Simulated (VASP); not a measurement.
OSZICAR of a VASP run on GaP (zinc blende):

**OSZICAR**
```
       N       E                     dE             d eps       ncg     rms          rms(c)
DAV:   1     0.629944987874E+02    0.62994E+02   -0.93293E+03   762   0.195E+03
DAV:   2    -0.169029123774E+02   -0.79897E+02   -0.76273E+02   829   0.328E+02
DAV:   3    -0.224380680643E+02   -0.55352E+01   -0.55054E+01   949   0.747E+01
DAV:   4    -0.225314356531E+02   -0.93368E-01   -0.93309E-01   904   0.106E+01
DAV:   5    -0.225334629763E+02   -0.20273E-02   -0.20273E-02   952   0.134E+00    0.483E+00
DAV:   6    -0.217268326224E+02    0.80663E+00   -0.49293E+00   784   0.286E+01    0.302E+00
DAV:   7    -0.217300844683E+02   -0.32518E-02   -0.34400E-01  1103   0.612E+00    0.204E+00
DAV:   8    -0.216257587184E+02    0.10433E+00   -0.26001E-01   784   0.499E+00    0.108E+00
DAV:   9    -0.210324049045E+06   -0.21030E+06   -0.20281E+06  1244   0.947E+02    0.953E+01
DAV:  10     0.145229755152E+02    0.21034E+06   -0.16037E+04   764   0.636E+02    0.269E+01
DAV:  11    -0.196130645021E+02   -0.34136E+02   -0.29734E+02   961   0.744E+01    0.780E+00
DAV:  12    -0.216511350203E+02   -0.20381E+01   -0.15734E+01   949   0.185E+01    0.110E+00
DAV:  13    -0.217306017490E+02   -0.79467E-01   -0.40277E-01   908   0.438E+00    0.492E-01
DAV:  14    -0.216984878772E+02    0.32114E-01   -0.29108E-02   930   0.159E+00    0.434E-01
DAV:  15    -0.217127069559E+02   -0.14219E-01   -0.36790E-03   847   0.737E-01    0.449E-01
DAV:  16    -0.217300579829E+02   -0.17351E-01   -0.10096E-02   784   0.111E+00    0.347E-01
DAV:  17    -0.217382767321E+02   -0.82187E-02   -0.20110E-03   849   0.509E-01    0.367E-01
DAV:  18    -0.217391647036E+02   -0.88797E-03   -0.51692E-04   834   0.242E-01    0.341E-01
DAV:  19    -0.217396733285E+02   -0.50862E-03   -0.12987E-04   819   0.124E-01    0.324E-01
DAV:  20    -0.217398349548E+02   -0.16163E-03   -0.87112E-05   784   0.988E-02    0.279E-01
DAV:  21    -0.217399668096E+02   -0.13185E-03   -0.35407E-05   789   0.934E-02    0.243E-01
DAV:  22    -0.217400745711E+02   -0.10776E-03   -0.21919E-05   859   0.449E-02    0.191E-01
DAV:  23    -0.217402405284E+02   -0.16596E-03   -0.75572E-05   759   0.597E-02    0.123E-01
DAV:  24    -0.217403579959E+02   -0.11747E-03   -0.40553E-05   884   0.457E-02    0.109E-01
DAV:  25    -0.217404161578E+02   -0.58162E-04   -0.21826E-05   809   0.393E-02    0.116E-01
DAV:  26    -0.217404451126E+02   -0.28955E-04   -0.42437E-06   894   0.189E-02    0.122E-01
DAV:  27    -0.217404422789E+02    0.28338E-05   -0.78708E-07   805   0.866E-03    0.123E-01
DAV:  28    -0.217404380563E+02    0.42225E-05   -0.20301E-07   758   0.570E-03    0.123E-01
DAV:  29    -0.217404375939E+02    0.46247E-06    0.11858E-08   457   0.134E-03    0.123E-01
DAV:  30    -0.217404377157E+02   -0.12182E-06    0.27106E-08   402   0.529E-04    0.123E-01
DAV:  31    -0.217404390344E+02   -0.13188E-05   -0.14431E-10   442   0.363E-03    0.123E-01
DAV:  32    -0.217404367218E+02    0.23127E-05    0.64362E-09   507   0.168E-03    0.123E-01
DAV:  33    -0.217404352459E+02    0.14759E-05    0.21920E-08   382   0.106E-03    0.123E-01
DAV:  34    -0.217404372487E+02   -0.20028E-05   -0.26151E-08   522   0.239E-03    0.123E-01
DAV:  35    -0.217404276301E+02    0.96185E-05   -0.22775E-07   730   0.599E-03    0.120E-01
DAV:  36    -0.217403859724E+02    0.41658E-04   -0.52970E-06   754   0.266E-02    0.109E-01
DAV:  37    -0.217403595635E+02    0.26409E-04   -0.71151E-06   754   0.313E-02    0.940E-02
DAV:  38    -0.217403556578E+02    0.39056E-05   -0.67969E-05   754   0.905E-02    0.560E-02
DAV:  39    -0.217403364491E+02    0.19209E-04   -0.83827E-05   754   0.802E-02    0.272E-02
DAV:  40    -0.217490028014E+02   -0.86664E-02   -0.20369E-02   754   0.165E+00    0.198E-02
DAV:  41    -0.217402348513E+02    0.87680E-02   -0.27110E-02   754   0.216E+00    0.160E-02
DAV:  42    -0.217397769522E+02    0.45790E-03   -0.59999E-05   754   0.954E-02    0.100E-02
DAV:  43    -0.379358463629E+07   -0.37936E+07   -0.36095E+07  1255   0.157E+04    0.115E+02
DAV:  44     0.175131994781E+02    0.37936E+07   -0.17622E+04   784   0.634E+02    0.385E+01
DAV:  45    -0.214624799191E+02   -0.38976E+02   -0.27275E+02   869   0.863E+01    0.579E+00
DAV:  46    -0.213529199174E+02    0.10956E+00   -0.18306E+01   964   0.332E+01    0.176E+01
DAV:  47    -0.217116002106E+02   -0.35868E+00   -0.81798E-01   900   0.110E+01    0.137E+01
DAV:  48    -0.217126603868E+02   -0.10602E-02   -0.12198E-01   938   0.428E+00    0.711E+00
DAV:  49    -0.216898011594E+02    0.22859E-01   -0.85699E-02   905   0.296E+00    0.369E+00
DAV:  50    -0.217266794220E+02   -0.36878E-01   -0.34889E-02   817   0.154E+00    0.121E+00
DAV:  51    -0.217295310842E+02   -0.28517E-02   -0.18839E-01   764   0.327E+00    0.532E+00
DAV:  52    -0.217352705881E+02   -0.57395E-02   -0.20915E-02   829   0.161E+00    0.386E+00
DAV:  53    -0.217054213683E+02    0.29849E-01   -0.39623E-02   764   0.137E+00    0.203E+00
DAV:  54    -0.217115613611E+02   -0.61400E-02   -0.12222E-02   819   0.942E-01    0.870E-01
DAV:  55    -0.217211211979E+02   -0.95598E-02   -0.58709E-03   804   0.666E-01    0.328E-01
DAV:  56    -0.217344648124E+02   -0.13344E-01   -0.25605E-02   754   0.122E+00    0.488E-01
DAV:  57    -0.217371659860E+02   -0.27012E-02   -0.12458E-03   949   0.417E-01    0.454E-01
DAV:  58    -0.217387472300E+02   -0.15812E-02   -0.96063E-04   754   0.363E-01    0.352E-01
DAV:  59    -0.217396431326E+02   -0.89590E-03   -0.41342E-04   822   0.351E-01    0.224E-01
DAV:  60    -0.217405121214E+02   -0.86899E-03   -0.34384E-04   759   0.206E-01    0.943E-02
DAV:  61    -0.217407285681E+02   -0.21645E-03   -0.41670E-05   887   0.613E-02    0.665E-02
DAV:  62    -0.217407599920E+02   -0.31424E-04   -0.70598E-06   794   0.283E-02    0.634E-02
DAV:  63    -0.217407462266E+02    0.13765E-04   -0.13924E-06   819   0.157E-02    0.665E-02
DAV:  64    -0.217407738104E+02   -0.27584E-04   -0.28818E-06   759   0.186E-02    0.644E-02
DAV:  65    -0.217408425015E+02   -0.68691E-04   -0.77894E-06   769   0.238E-02    0.527E-02
DAV:  66    -0.217408808195E+02   -0.38318E-04   -0.21638E-05   754   0.437E-02    0.384E-02
DAV:  67    -0.217407696417E+02    0.11118E-03   -0.45438E-05   754   0.639E-02    0.276E-02
DAV:  68    -0.217405502577E+02    0.21938E-03   -0.97007E-05   754   0.101E-01    0.193E-02
DAV:  69    -0.217404039329E+02    0.14632E-03   -0.81568E-05   754   0.961E-02    0.128E-02
DAV:  70    -0.217403693968E+02    0.34536E-04   -0.42524E-05   764   0.706E-02    0.664E-03
DAV:  71    -0.217403660867E+02    0.33101E-05   -0.31301E-06   884   0.240E-02    0.514E-03
DAV:  72    -0.217403680900E+02   -0.20033E-05   -0.18706E-06   754   0.162E-02    0.487E-03
DAV:  73    -0.217403675760E+02    0.51396E-06   -0.36567E-07   796   0.595E-03    0.261E-03
DAV:  74    -0.217403711163E+02   -0.35403E-05   -0.15176E-07   711   0.362E-03    0.206E-03
DAV:  75    -0.217403720171E+02   -0.90079E-06   -0.45865E-08   567   0.206E-03    0.203E-03
DAV:  76    -0.217403728969E+02   -0.87975E-06   -0.17273E-08   392   0.105E-03    0.204E-03
DAV:  77    -0.217403734094E+02   -0.51256E-06   -0.14789E-08   377   0.801E-04    0.202E-03
DAV:  78    -0.217403730624E+02    0.34708E-06   -0.11793E-08   377   0.427E-04    0.201E-03
DAV:  79    -0.217403730222E+02    0.40201E-07   -0.11076E-08   377   0.210E-04
   1 F= -.21740373E+02 E0= -.21740373E+02  d E =-.321227E-16
```

Task: Which electronic solver shows in the log?

Result: It is blocked Davidson (ALGO = Normal, or the opening steps of other solvers). The INCAR had ALGO = Normal.

Task: Can the final energy be trusted as converged?

Result: The calculation finished and met its thresholds. It stopped with EDIFF = 1E-7, NELM = 100 (TPSS meta-GGA, plane waves, VASP's PBE PAW potentials (set 64)).

The compound is GaP in the zinc blende structure. It was relaxed first.
